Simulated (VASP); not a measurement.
Computed with LDA (Ceperley-Alder, Perdew-Zunger), VASP's LDA PAW potentials (set 64) (plane waves; VASP).

VASP ran on this input.

**POSCAR**
```
PtTe2
1
    2.0111550363    -3.4834223298     0.0000000000
    2.0111550363     3.4834223298     0.0000000000
    0.0000000000     0.0000000000     5.0870847845
Te Pt
2 1
Direct
  0.3333330000   0.6666670000   0.2637578488
  0.6666670000   0.3333330000   0.7362421512
  0.0000000000   0.0000000000   0.0000000000
```

### KPOINTS
```
kpoints
0
G
9 9 6
0 0 0
```

**INCAR**
```
# general
SYSTEM  = PtTe2
PREC    = Accurate
ENCUT   = 500
LREAL   = .FALSE.
LASPH   = .TRUE.

# electronic loop
EDIFF   = 1E-6
NELM    = 100
ALGO    = Normal
LMAXMIX = 6

# smearing
ISMEAR  = 1
SIGMA   = 0.1

# ions
IBRION  = 2
NSW     = 40
ISIF    = 3
EDIFFG  = -0.02
PSTRESS = 50

# output
LWAVE   = .FALSE.
LCHARG  = .FALSE.
```

POTCAR, in this order: Te Pt (LDA.64 set). Program: vasp_std.

The run wrote:

### OUTCAR
```
 ion  position               nearest neighbor table
   1  0.333  0.667  0.264-   3 2.68   3 2.68   3 2.68   2 3.34   2 3.34   2 3.34   2 3.55   2 3.55
                             2 3.55
   2  0.667  0.333  0.736-   3 2.68   3 2.68   3 2.68   1 3.34   1 3.34   1 3.34   1 3.55   1 3.55
                             1 3.55
   3  0.000  0.000  0.000-   1 2.68   2 2.68   2 2.68   1 2.68   2 2.68   1 2.68
  LATTYP: Found a hexagonal cell.
 ALAT       =     4.0223097479
 C/A-ratio  =     1.2647173150
 Subroutine PRICEL returns:
 Original cell was already a primitive cell.
 Subroutine GETGRP returns: Found 12 space group operations
The static configuration has the point symmetry D_3d.
The dynamic configuration has the point symmetry D_3d.
 Subroutine INISYM returns: Found 12 space group operations
 Subroutine IBZKPT returns following result:
 Found     62 irreducible k-points:

 Following reciprocal coordinates:
            Coordinates               Weight
  0.000000  0.000000  0.000000      1.000000
  0.111111 -0.000000  0.000000      6.000000
  0.222222 -0.000000  0.000000      6.000000
  0.333333 -0.000000  0.000000      6.000000
  0.444444 -0.000000  0.000000      6.000000
...
```

### OSZICAR
```
...
DAV:   6    -0.165328944676E+02    0.30631E+00   -0.23016E+00  1916   0.140E+01    0.896E+00
DAV:   7    -0.164262310321E+02    0.10666E+00   -0.60941E-01  1895   0.799E+00    0.380E+00
DAV:   8    -0.163930189224E+02    0.33212E-01   -0.79420E-02  2049   0.249E+00    0.958E-01
DAV:   9    -0.163909368204E+02    0.20821E-02   -0.92510E-03  2070   0.848E-01    0.495E-01
DAV:  10    -0.163908414339E+02    0.95387E-04   -0.14766E-03  2168   0.281E-01    0.100E-01
DAV:  11    -0.163908014695E+02    0.39964E-04   -0.28144E-04  2063   0.142E-01    0.365E-02
DAV:  12    -0.163908040062E+02   -0.25367E-05   -0.16488E-05  2175   0.289E-02    0.363E-02
DAV:  13    -0.163908022626E+02    0.17436E-05   -0.29382E-06  1472   0.133E-02    0.904E-03
DAV:  14    -0.163908017018E+02    0.56080E-06   -0.25312E-06  1151   0.138E-02
   1 F= -.14166416E+02 E0= -.14166628E+02  d E =-.141664E+02
       N       E                     dE             d eps       ncg     rms          rms(c)
DAV:   1    -0.179639844338E+02   -0.15732E+01   -0.33635E+01  1972   0.538E+01    0.107E+01
DAV:   2    -0.164119744170E+02    0.15520E+01   -0.10391E+01  1909   0.304E+01    0.531E+00
DAV:   3    -0.160996193110E+02    0.31236E+00   -0.89884E-01  1979   0.103E+01    0.158E+00
DAV:   4    -0.160507076234E+02    0.48912E-01   -0.21381E-01  1986   0.259E+00    0.776E-01
DAV:   5    -0.160395378662E+02    0.11170E-01   -0.27994E-02  2161   0.145E+00    0.962E-01
DAV:   6    -0.160392432638E+02    0.29460E-03   -0.61528E-03  1965   0.449E-01    0.450E-01
DAV:   7    -0.160389953050E+02    0.24796E-03   -0.11031E-03  1993   0.328E-01    0.262E-01
DAV:   8    -0.160390088487E+02   -0.13544E-04   -0.13675E-04  2276   0.800E-02    0.226E-02
DAV:   9    -0.160390038861E+02    0.49626E-05   -0.13284E-05  2168   0.349E-02    0.118E-02
DAV:  10    -0.160390037267E+02    0.15934E-06   -0.17469E-06  1049   0.863E-03
   2 F= -.14047583E+02 E0= -.14047715E+02  d E =0.118833E+00
       N       E                     dE             d eps       ncg     rms          rms(c)
DAV:   1    -0.171399609850E+02   -0.11010E+01   -0.14358E+01  1958   0.343E+01    0.585E+00
DAV:   2    -0.164777259933E+02    0.66223E+00   -0.36092E+00  1909   0.208E+01    0.393E+00
DAV:   3    -0.163798276753E+02    0.97898E-01   -0.29812E-01  1958   0.561E+00    0.195E+00
DAV:   4    -0.163577790399E+02    0.22049E-01   -0.54223E-02  2000   0.128E+00    0.948E-01
DAV:   5    -0.163521061533E+02    0.56729E-02   -0.19928E-02  2140   0.991E-01    0.766E-01
DAV:   6    -0.163522980277E+02   -0.19187E-03   -0.32232E-03  1986   0.545E-01    0.348E-01
DAV:   7    -0.163520949384E+02    0.20309E-03   -0.53659E-04  1937   0.239E-01    0.177E-01
DAV:   8    -0.163520614578E+02    0.33481E-04   -0.13005E-04  2028   0.627E-02    0.640E-02
DAV:   9    -0.163520606595E+02    0.79822E-06   -0.28520E-06  2069   0.124E-02
   3 F= -.14211481E+02 E0= -.14211793E+02  d E =-.450650E-01
       N       E                     dE             d eps       ncg     rms          rms(c)
DAV:   1    -0.163505231702E+02    0.15383E-02   -0.16943E-03  1951   0.378E-01    0.652E-02
DAV:   2    -0.163504473416E+02    0.75829E-04   -0.47326E-04  1902   0.226E-01    0.336E-02
DAV:   3    -0.163504331421E+02    0.14200E-04   -0.40553E-05  1951   0.674E-02    0.167E-02
DAV:   4    -0.163504305502E+02    0.25919E-05   -0.85090E-06  2028   0.158E-02    0.549E-03
DAV:   5    -0.163504299478E+02    0.60237E-06   -0.17761E-06  1014   0.116E-02
   4 F= -.14211505E+02 E0= -.14211816E+02  d E =-.450886E-01
       N       E                     dE             d eps       ncg     rms          rms(c)
DAV:   1    -0.163578531880E+02   -0.74226E-02   -0.72094E-01  1909   0.609E+00    0.794E-01
DAV:   2    -0.163497964063E+02    0.80568E-02   -0.66018E-02  1916   0.254E+00    0.440E-01
DAV:   3    -0.163481606612E+02    0.16357E-02   -0.43981E-03  2189   0.695E-01    0.136E-01
DAV:   4    -0.163477022304E+02    0.45843E-03   -0.22458E-03  1972   0.270E-01    0.128E-01
DAV:   5    -0.163476865683E+02    0.15662E-04   -0.13296E-04  2343   0.100E-01    0.144E-01
DAV:   6    -0.163476887138E+02   -0.21455E-05   -0.71669E-06  2057   0.234E-02    0.908E-02
DAV:   7    -0.163476822335E+02    0.64803E-05   -0.18129E-05  1937   0.332E-02    0.932E-03
DAV:   8    -0.163476822269E+02    0.65336E-08   -0.14903E-06  1035   0.864E-03
   5 F= -.14223949E+02 E0= -.14224235E+02  d E =-.124445E-01
       N       E                     dE             d eps       ncg     rms          rms(c)
DAV:   1    -0.163533299759E+02   -0.56477E-02   -0.15289E+00  1902   0.890E+00    0.117E+00
DAV:   2    -0.163366018808E+02    0.16728E-01   -0.14826E-01  1916   0.378E+00    0.674E-01
DAV:   3    -0.163325372698E+02    0.40646E-02   -0.10908E-02  2154   0.111E+00    0.206E-01
DAV:   4    -0.163315637326E+02    0.97354E-03   -0.51448E-03  1965   0.413E-01    0.189E-01
DAV:   5    -0.163315170110E+02    0.46722E-04   -0.30369E-04  2287   0.155E-01    0.217E-01
DAV:   6    -0.163315231401E+02   -0.61291E-05   -0.15467E-05  2056   0.341E-02    0.143E-01
DAV:   7    -0.163315061445E+02    0.16996E-04   -0.44411E-05  1916   0.532E-02    0.147E-02
DAV:   8    -0.163315061115E+02    0.33017E-07   -0.42676E-06  2035   0.139E-02
   6 F= -.14229959E+02 E0= -.14230023E+02  d E =-.184541E-01
       N       E                     dE             d eps       ncg     rms          rms(c)
DAV:   1    -0.163338676402E+02   -0.23615E-02   -0.13473E-02  1881   0.843E-01    0.110E-01
DAV:   2    -0.163337214096E+02    0.14623E-03   -0.12599E-03  1916   0.353E-01    0.626E-02
DAV:   3    -0.163336880672E+02    0.33342E-04   -0.91271E-05  2175   0.999E-02    0.198E-02
DAV:   4    -0.163336791150E+02    0.89522E-05   -0.40620E-05  1972   0.365E-02    0.171E-02
DAV:   5    -0.163336787647E+02    0.35031E-06   -0.26190E-06  1766   0.142E-02
   7 F= -.14230032E+02 E0= -.14230154E+02  d E =-.185278E-01
       N       E                     dE             d eps       ncg     rms          rms(c)
DAV:   1    -0.163424067098E+02   -0.87276E-02   -0.43194E-02  2028   0.177E+00    0.292E-01
DAV:   2    -0.163410654241E+02    0.13413E-02   -0.77058E-03  1972   0.889E-01    0.149E-01
DAV:   3    -0.163407739772E+02    0.29145E-03   -0.82144E-04  2091   0.294E-01    0.771E-02
DAV:   4    -0.163407163966E+02    0.57581E-04   -0.15716E-04  2042   0.731E-02    0.303E-02
DAV:   5    -0.163407047493E+02    0.11647E-04   -0.33760E-05  2168   0.458E-02    0.290E-02
DAV:   6    -0.163407049143E+02   -0.16497E-06   -0.60420E-06  1965   0.199E-02
   8 F= -.14230015E+02 E0= -.14230120E+02  d E =0.179076E-04
       N       E                     dE             d eps       ncg     rms          rms(c)
DAV:   1    -0.163375507289E+02    0.31540E-02   -0.12287E-02  2021   0.947E-01    0.155E-01
DAV:   2    -0.163371717410E+02    0.37899E-03   -0.21576E-03  1972   0.469E-01    0.751E-02
DAV:   3    -0.163370892311E+02    0.82510E-04   -0.22784E-04  2077   0.155E-01    0.430E-02
DAV:   4    -0.163370728129E+02    0.16418E-04   -0.45261E-05  2056   0.391E-02    0.157E-02
DAV:   5    -0.163370694860E+02    0.33269E-05   -0.94616E-06  2042   0.247E-02    0.144E-02
DAV:   6    -0.163370694814E+02    0.45195E-08   -0.15507E-06  1014   0.105E-02
   9 F= -.14230128E+02 E0= -.14230240E+02  d E =-.952973E-04
       N       E                     dE             d eps       ncg     rms          rms(c)
DAV:   1    -0.163366269995E+02    0.44249E-03   -0.15195E-02  1874   0.900E-01    0.899E-02
DAV:   2    -0.163363850203E+02    0.24198E-03   -0.98901E-04  2119   0.289E-01    0.706E-02
DAV:   3    -0.163363392067E+02    0.45814E-04   -0.13120E-04  2049   0.110E-01    0.249E-02
DAV:   4    -0.163363229297E+02    0.16277E-04   -0.47903E-05  2238   0.472E-02    0.155E-02
DAV:   5    -0.163363224777E+02    0.45196E-06   -0.35833E-06  1942   0.154E-02
  10 F= -.14230221E+02 E0= -.14230306E+02  d E =-.936837E-04
```

File OUTCAR:
```
------------------------ aborting loop because EDIFF is reached ----------------------------------------
  FORCE on cell =-STRESS in cart. coord.  units (eV):
  Direction    XX          YY          ZZ          XY          YZ          ZX
  --------------------------------------------------------------------------------------
  Total        2.1024407      2.1024401      2.0959723      0.0000000      0.0000000      0.0000000
  in kB       49.9131019     49.9130878     49.7595379      0.0000000      0.0000000      0.0000000
  external PRESSURE =      -0.1380908 kB  Pullay stress =      50.0000000 kB
  volume of cell :       67.49
      direct lattice vectors                 reciprocal lattice vectors
     1.989644544 -3.446164952 -0.000000000     0.251301169 -0.145088818 -0.000000000
     1.989644544  3.446164952 -0.000000000     0.251301169  0.145088818 -0.000000000
     0.000000000 -0.000000000  4.921281703     0.000000000 -0.000000000  0.203199097
  FREE ENERGIE OF THE ION-ELECTRON SYSTEM (eV)
  ---------------------------------------------------
  free  energy   TOTEN  =       -16.3363224777 eV

  energy  without entropy=      -16.3365753056  energy(sigma->0) =      -16.33640675
  enthalpy is  TOTEN    =       -14.2302214517 eV   P V=        2.1061010260

 reached required accuracy - stopping structural energy minimisation
```
(Selected blocks of OUTCAR.)

CONTCAR:
```
PtTe2
   1.00000000000000
     1.9896445440467323   -3.4461649518669755   -0.0000000000000000
     1.9896445440467323    3.4461649518669755   -0.0000000000000000
     0.0000000000000000   -0.0000000000000000    4.9212817025133715
  Te              Pt
     2     1
Direct
     0.3333330000000032    0.6666669999999968    0.2708671138483374
     0.6666669999999968    0.3333330000000032    0.7291328861516625
     1.0000000000000000    1.0000000000000000    1.0000000000000000
```

Energy and stress use the plane-wave basis of the starting cell.

The compound is PtTe2 in the 1T layered structure. This run relaxes it under an external pressure of 5 GPa. Symmetry was kept, so distortions that lower it aren't found.
